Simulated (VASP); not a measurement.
# AcRuC2 (Amm2) in VASP: single point with PBEsol

Aim: the single point of AcRuC2 with PBEsol.

All numbers are computed with VASP 6.6.1; they aren't measurements. Logs are shortened: lines on timing, memory, paths and dates and some standing lists are left out, and cuts for length are marked.

## (1) The crystal as given

It takes space group Amm2 (No. 38, orthorhombic). Conventional cell: a = 4.368 Å, b = 4.805 Å, c = 6.349 Å, α = 90.00°, β = 90.00°, γ = 90.00°. Ac (site symmetry mm2) has 8 C at 2.97 to 3.05 Å and 6 Ru at 3.26 to 3.33 Å as nearest neighbours. Ru (site symmetry mm2) is surrounded by 4 C at 2.05 to 2.16 Å. Around C (site symmetry m) lie 1 C at 1.39 Å.

The cell comes from a database or a generator and needn't be the stable form of this composition.

## (2) Single point, PBEsol

The input, INCAR:

```
SYSTEM = AcRuC2
  ALGO = Normal
  EDIFF = 1E-6
  ENCUT = 520
  GGA = PS
  ISIF = 2
  ISMEAR = 0
  LASPH = .TRUE.
  LCHARG = .FALSE.
  LREAL = .FALSE.
  LWAVE = .FALSE.
  NBANDS = 24
  NELM = 100
  PREC = Accurate
  SIGMA = 0.05
```

The input, KPOINTS:

```
k-points
0
G
  4 6 6
  0 0 0
```

The input, POSCAR:

```
AcRuC2
1.0
    4.3682347303      0.0000000000      0.0000000000
    0.0000000000      2.4023130778      3.1742918786
    0.0000000000     -2.4023130778      3.1742918786
Ac Ru C
1 1 2
Direct
    0.0000000000      0.0042008513      0.0042008513
    0.5000000000      0.3848984026      0.3848984026
    0.5000000000      0.5617161716      0.8519845745
    0.5000000000      0.8519845745      0.5617161716
```

Potentials or basis: VASP PAW PBE potentials, release 64 (Ac, Ru_pv, C).

On the command line:

```bash
> cat potpaw_PBE.64/Ac/POTCAR potpaw_PBE.64/Ru_pv/POTCAR potpaw_PBE.64/C/POTCAR > POTCAR
> mpirun -np 1 vasp_std > vasp.out
```

OUTCAR:

```text
SYSTEM = AcRuC2
   EDIFF = 1E-6
   ENCUT = 520
   GGA = PS
   ISIF = 2
   ISMEAR = 0
   LASPH = .TRUE.
   LREAL = .FALSE.
   NELM = 100
   PREC = Accurate

 ion  position               nearest neighbor table
   1  0.000  0.004  0.004-   2 3.26   2 3.26   2 3.33   2 3.33   2 3.33   2 3.33
   2  0.500  0.385  0.385-   3 2.05   4 2.05   3 2.16   4 2.16   1 3.26   1 3.26   1 3.33   1 3.33
                             1 3.33   1 3.33
   3  0.500  0.562  0.852-   4 1.39   2 2.05   2 2.16
   4  0.500  0.852  0.562-   3 1.39   2 2.05   2 2.16

  LATTYP: Found a base centered orthorhombic cell.
 ALAT       =     4.8046261556
 B/A-ratio  =     1.3213481240
 C/A-ratio  =     0.9091726575

  Lattice vectors:

 A1 = (   0.0000000000,   2.4023130778,  -3.1742918786)
 A2 = (   0.0000000000,   2.4023130778,   3.1742918786)
 A3 = (   4.3682347303,   0.0000000000,   0.0000000000)

Analysis of symmetry for initial positions (statically):
=====================================================================
 Subroutine PRICEL returns:
 Original cell was already a primitive cell.

 Routine SETGRP: Setting up the symmetry group for a
 base centered orthorhombic supercell.

 Subroutine GETGRP returns: Found  4 space group operations
 (whereof  4 operations were pure point group operations)
 out of a pool of  8 trial point group operations.

The static configuration has the point symmetry C_2v.

Analysis of symmetry for dynamics (positions and initial velocities):
=====================================================================
 Subroutine PRICEL returns:
 Original cell was already a primitive cell.

 Routine SETGRP: Setting up the symmetry group for a
 base centered orthorhombic supercell.

 Subroutine GETGRP returns: Found  4 space group operations
 (whereof  4 operations were pure point group operations)
 out of a pool of  8 trial point group operations.

The dynamic configuration has the point symmetry C_2v.

 Subroutine INISYM returns: Found  4 space group operations
 (whereof  4 operations are pure point group operations),
 and found     1 'primitive' translations

----------------------------------------------------------------------------------------

                                     Primitive cell

  volume of cell :      66.6212

  direct lattice vectors                    reciprocal lattice vectors
     4.368234730  0.000000000  0.000000000     0.228925427  0.000000000  0.000000000
     0.000000000  2.402313078  3.174291879     0.000000000  0.208132739  0.157515446
     0.000000000 -2.402313078  3.174291879     0.000000000 -0.208132739  0.157515446

  length of vectors
     4.368234730  3.980858834  3.980858834     0.228925427  0.261017916  0.261017916

  position of ions in fractional coordinates (direct lattice)
     0.000000000  0.004200851  0.004200851
     0.500000000  0.384898403  0.384898403
     0.500000000  0.561716172  0.851984575
     0.500000000  0.851984575  0.561716172

  ion indices of the primitive-cell ions
   primitive index   ion index
                 1           1
                 2           2
                 3           3
                 4           4

----------------------------------------------------------------------------------------

 KPOINTS: k-points

Automatic generation of k-mesh.
 Grid dimensions read from file:
 generate k-points for:    4    6    6

 Generating k-lattice:

  Cartesian coordinates                     Fractional coordinates (reciprocal lattice)
     0.057231357  0.000000000  0.000000000     0.250000000  0.000000000  0.000000000
     0.000000000  0.034688790  0.026252574     0.000000000  0.166666667 -0.000000000
     0.000000000 -0.034688790  0.026252574     0.000000000 -0.000000000  0.166666667

  Length of vectors
     0.057231357  0.043502986  0.043502986

  Shift w.r.t. Gamma in fractional coordinates (k-lattice)
     0.000000000  0.000000000  0.000000000

 Subroutine IBZKPT returns following result:
 ===========================================

 Found     39 irreducible k-points:

 Following reciprocal coordinates:
            Coordinates               Weight
  0.000000  0.000000  0.000000      1.000000
  0.250000  0.000000  0.000000      2.000000
  0.500000  0.000000  0.000000      1.000000
  0.000000  0.166667 -0.000000      4.000000
  0.250000  0.166667 -0.000000      8.000000
  0.500000  0.166667 -0.000000      4.000000
[... 16 lines left out ...]
  0.250000 -0.333333  0.166667      8.000000
  0.500000 -0.333333  0.166667      4.000000
 [... further k-points ...]
   k-points           NKPTS =     39   k-points in BZ     NKDIM =     39   number of bands    NBANDS=     24
   number of dos      NEDOS =    301   number of ions     NIONS =      4
   total plane-waves  NPLWV =  28800
   dimension x,y,z NGX =    32 NGY =   30 NGZ =   30
   dimension x,y,z NGXF=    64 NGYF=   60 NGZF=   60
   ions per type =               1   1   2
   NGX,Y,Z   is equivalent  to a cutoff of  12.18, 12.53, 12.53 a.u.
   NGXF,Y,Z  is equivalent  to a cutoff of  24.36, 25.06, 25.06 a.u.
 SYSTEM =  AcRuC2
   PREC   = accura    normal or accurate (medium, high low for compatibility)
   ISTART =      0    job   : 0-new  1-cont  2-samecut
   ICHARG =      2    charge: 1-file 2-atom 10-const
   ISPIN  =      1    spin polarized calculation?
   LNONCOLLINEAR =      F non collinear calculations
   LSORBIT =      F    spin-orbit coupling
   LASPH  =      T    aspherical Exc in radial PAW
   ENCUT  =  520.0 eV  38.22 Ry    6.18 a.u.   8.12  7.40  7.40*2*pi/ulx,y,z
   NELM   =    100;   NELMIN=  2; NELMDL= -5     # of ELM steps
   EDIFF  = 0.1E-05   stopping-criterion for ELM
   LREAL  =      F    real-space projection
   EDIFFG = 0.1E-04   stopping-criterion for IOM
   NSW    =      0    number of steps for IOM
   IBRION =     -1    ionic relax: 0-MD 1-quasi-New 2-CG
   NFREE  =      0    steps in history (QN), initial steepest desc. (CG)
   ISIF   =      2    stress and relaxation
   ISYM   =      2    0-nonsym 1-usesym 2-fastsym
   POTIM  = 0.5000    time-step for ionic-motion
   TEBEG  =    0.0;   TEEND  =   0.0 temperature during run
   PSTRESS=    0.0 pullay stress
   NELECT =      33.0000    total number of electrons
   NUPDOWN=      -1.0000    fix difference up-down
   EMIN   =  10.00;   EMAX   =-10.00  energy-range for DOS
   EFERMI =   0.00;   METHOD = LEGACY
   ISMEAR =     0;   SIGMA  =   0.05  broadening in eV -4-tet -1-fermi 0-gaus
   EFERMI_NEDOS =   21; number of points for ismear=-14 and -15
   IALGO  =     38    algorithm
   IMIX   =      4    mixing-type and parameters
     AMIX     =   0.40;   BMIX     =  1.00
     AMIX_MAG =   1.60;   BMIX_MAG =  1.00
  volume/ion in A,a.u.               =      16.66       112.40
  Fermi-wavevector in a.u.,A,eV,Ry     =   1.295315  2.447790 22.828406  1.677840
  Thomas-Fermi vector in A             =   2.426842
   LORBIT       =      0    0 simple, 1 ext, 2 COOP (PROOUT), +10 PAW based schemes
   GGA     = PS    functional components
   LHFCALC =     F    Hartree Fock is set to
   AEXX    =    0.0000 exact exchange contribution
   IVDW    =     0    specifies the selected vdW correction
   LEPSILON=     F    determine dielectric tensor
   LRPA    =     F    only Hartree local field effects (RPA)
 non-spin polarized calculation
 Gauss-broadening in eV      SIGMA  =   0.05
  energy-cutoff  :      520.00
  volume of cell :       66.62
 maximum number of plane-waves:      1810
   NGX = 17   NGY = 15   NGZ = 15

 number of electron      33.0000006 magnetization

 Free energy of the ion-electron system (eV)
  ---------------------------------------------------
  ext. energy  EPLUGINS =         0.00000000
  ---------------------------------------------------
  free energy    TOTEN  =       -34.23090622 eV

  energy without entropy =      -34.22870359  energy(sigma->0) =      -34.22980491

 E-fermi :   8.0994     XC(G=0): -11.4055

 val. band max:        8.0891287620   @ k =   0.2500  -0.3333   0.1667
 cond. band min:       8.1492531401   @ k =   0.5000  -0.1667   0.1667
 fundamental gap:      0.0601243782
 Fermi energy:         8.0993885227

 k-point     1 :       0.0000    0.0000    0.0000
  band No.  band energies     occupation
      1     -34.6060      2.00000
      2     -34.5431      2.00000
      3     -34.1702      2.00000
      4     -26.8637      2.00000
      5      -7.0803      2.00000
      6      -6.6955      2.00000
[... 16 lines left out ...]
     23      12.3226      0.00000
     24      12.6116      0.00000

 k-point     2 :       0.2500    0.0000    0.0000
  band No.  band energies     occupation
      1     -34.6059      2.00000
      2     -34.5430      2.00000
      3     -34.1716      2.00000
      4     -26.8555      2.00000
      5      -7.8935      2.00000
      6      -6.4538      2.00000
[... 16 lines left out ...]
     23      12.4725      0.00000
     24      13.5459      0.00000

 k-point     3 :       0.5000    0.0000    0.0000
  band No.  band energies     occupation
      1     -34.6058      2.00000
      2     -34.5429      2.00000
      3     -34.1731      2.00000
      4     -26.8472      2.00000
      5      -8.3082      2.00000
      6      -6.4292      2.00000
[... 16 lines left out ...]
     23      13.0287      0.00000
     24      13.5256      0.00000

 k-point     4 :       0.0000    0.1667   -0.0000
  band No.  band energies     occupation
      1     -34.6076      2.00000
      2     -34.5442      2.00000
      3     -34.1699      2.00000
      4     -26.8537      2.00000
      5      -7.3078      2.00000
      6      -6.6675      2.00000
[... 16 lines left out ...]
     23      12.3752      0.00000
     24      13.1639      0.00000

 k-point     5 :       0.2500    0.1667   -0.0000
  band No.  band energies     occupation
      1     -34.6075      2.00000
      2     -34.5441      2.00000
      3     -34.1713      2.00000
      4     -26.8464      2.00000
      5      -7.8036      2.00000
      6      -6.6874      2.00000
[... 451 lines left out ...]
 k-point    22 :       0.0000   -0.3333    0.1667
  band No.  band energies     occupation
      1     -34.6123      2.00000
      2     -34.5476      2.00000
      3     -34.1692      2.00000
      4     -26.8238      2.00000
      5      -7.6827      2.00000
      6      -6.7905      2.00000
[... 16 lines left out ...]
     23      13.0262      0.00000
     24      13.3735      0.00000

 k-point    23 :       0.2500   -0.3333    0.1667
  band No.  band energies     occupation
      1     -34.6121      2.00000
      2     -34.5473      2.00000
      3     -34.1702      2.00000
      4     -26.8189      2.00000
      5      -7.5982      2.00000
      6      -6.9766      2.00000
[... 16 lines left out ...]
     23      13.0875      0.00000
     24      13.3933      0.00000

 k-point    24 :       0.5000   -0.3333    0.1667
  band No.  band energies     occupation
      1     -34.6119      2.00000
      2     -34.5470      2.00000
      3     -34.1713      2.00000
      4     -26.8140      2.00000
      5      -7.6272      2.00000
      6      -7.0354      2.00000
[... 16 lines left out ...]
     23      12.8703      0.00000
     24      13.5035      0.00000

 [... further k-points ...]
[... 5 lines left out ...]
  --------------------------------------------------------------------------------------
  -------------------------------------------------------------------------------------
  Total       -2.8519957     -2.7279826     -2.8115851      0.0000000      0.0000000      0.0000000
  in kB      -68.5878231    -65.6054239    -67.6159877      0.0000000      0.0000000      0.0000000
  external PRESSURE =     -67.2697449 kB  Pullay stress =       0.0000000 kB

 VOLUME and BASIS-vectors are now :
 -----------------------------------------------------------------------------
  energy-cutoff  :      520.00
  volume of cell :       66.62
      direct lattice vectors                 reciprocal lattice vectors
     4.368234730  0.000000000  0.000000000     0.228925427  0.000000000  0.000000000
     0.000000000  2.402313078  3.174291879     0.000000000  0.208132739  0.157515446
     0.000000000 -2.402313078  3.174291879     0.000000000 -0.208132739  0.157515446

 POSITION                                       TOTAL-FORCE (eV/Angst)
 -----------------------------------------------------------------------------------
      0.00000      0.00000      0.02667         0.000000      0.000000     -0.000223
      2.18412      0.00000      2.44356         0.000000      0.000000     -0.017391
      2.18412     -0.69732      4.48750         0.000000     -0.107238      0.008807
      2.18412      0.69732      4.48750         0.000000      0.107238      0.008807
 -----------------------------------------------------------------------------------
    total drift:                                0.000000      0.000000      0.000480

  FREE ENERGIE OF THE ION-ELECTRON SYSTEM (eV)
  ---------------------------------------------------
  free  energy   TOTEN  =       -34.2309062213 eV

  energy  without entropy=      -34.2287035929  energy(sigma->0) =      -34.22980491
```

Wall time 26 s (1 thread of Intel Xeon 6975P-C (Granite Rapids), shared host); peak memory 0.23 GiB.

What came out:

```
Free energy            : -34.2309 eV
Pressure               : -6.7 GPa
Largest force          : 0.108 eV/Å
Band gap on the k mesh : none (metal or under the smearing width)
```

Forces in eV/Å, atoms in the order of the input:
```
Ac   0.000  0.000  0.000
Ru   0.000  0.000 -0.017
C    0.000 -0.107  0.009
C    0.000  0.107  0.009
```

Caveat: the PAW data sets were made with another functional, which shifts forces and pressure a little; spin-orbit coupling is left out, which moves the levels of the heavy elements.
